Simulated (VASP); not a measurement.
VASP runs on CsPbI3 (space group Pm-3m) share one base input (PBE GGA, plane waves, VASP's PBE PAW potentials (set 64)) and change the settings named in each case.

**KPOINTS**
```
Automatic mesh
0
Gamma
6 6 6
0 0 0
```

**INCAR**
```
# general
SYSTEM   =  CsPbI3
PREC     =  Accurate
ENCUT    =  300
LREAL    =  .FALSE.
LASPH    =  .TRUE.

# electronic loop
EDIFF    =  1E-6
NELM     =  100
ALGO     =  Normal
LMAXMIX  =  4   # l cut-off of mixed one-centre charges

# smearing
ISMEAR   =  0   # Gaussian
SIGMA    =  0.01

# functional
GGA      =  PE

# ions
ISIF     =  2

# output
LWAVE    =  .FALSE.
LCHARG   =  .FALSE.
```

### POSCAR
```
CsPbI3
1
    6.1352040000     0.0000000000     0.0000000000
    0.0000000000     6.1352040000     0.0000000000
    0.0000000000     0.0000000000     6.1352040000
Cs Pb I
1 1 3
Direct
  0.5000000000   0.5000000000   0.5000000000
  0.0000000000   0.0000000000   0.0000000000
  0.0000000000   0.0000000000   0.5000000000
  0.5000000000   0.0000000000   0.0000000000
  0.0000000000   0.5000000000   0.0000000000
```

POTCAR, in this order: Cs_sv Pb_d I (PBE.64 set). Program: vasp_std.

```json
[
 {"change": "base run", "E(σ→0) (eV/atom)": "-2.7692", "gap on the mesh (eV)": "1.06"},
 {"change": "ISYM = 0", "E(σ→0) (eV/atom)": "-2.7692", "gap on the mesh (eV)": "1.06"},
 {"change": "KPOINTS 4×4×4 Γ-centred mesh shifted by (0.5, 0.5, 0.5)", "E(σ→0) (eV/atom)": "-2.7818", "gap on the mesh (eV)": "2.87"},
 {"change": "NBANDS = 30", "E(σ→0) (eV/atom)": "-2.7692", "gap on the mesh (eV)": "1.06"},
 {"change": "AEXX = 0.25, HFRCUT = -1, ISYM = 3, LHFCALC = .TRUE., PRECFOCK = Fast, KPOINTS 4×4×4 Γ-centred mesh", "E(σ→0) (eV/atom)": "-3.6252", "gap on the mesh (eV)": "2.12"},
 {"change": "EDIFF = 1E-12", "E(σ→0) (eV/atom)": "-2.7692", "gap on the mesh (eV)": "1.06"}
]
```
 The gap of 2.87 eV is an artefact of the shifted mesh, which misses the R point (0.5, 0.5, 0.5), where the band edges of this cubic perovskite lie; the unshifted meshes here contain it. Energies of different potentials or functionals have different zeros.  Unless said otherwise, spin-orbit coupling is left out, though it shifts the bands of the heavy elements here.

Left out are runs that ran out of time, are held back, or changed the cell or the kind of run, fixed moments of cells without a moment, rows past the twelfth, gaps on odd meshes, pressures of charged cells and columns that move by less than the noise.

The structure comes from a computed database's CsPbI3 entry; how it stands against other phases isn't given here. The cell was not relaxed at this level, its lattice was scaled by up to 2.5 %.
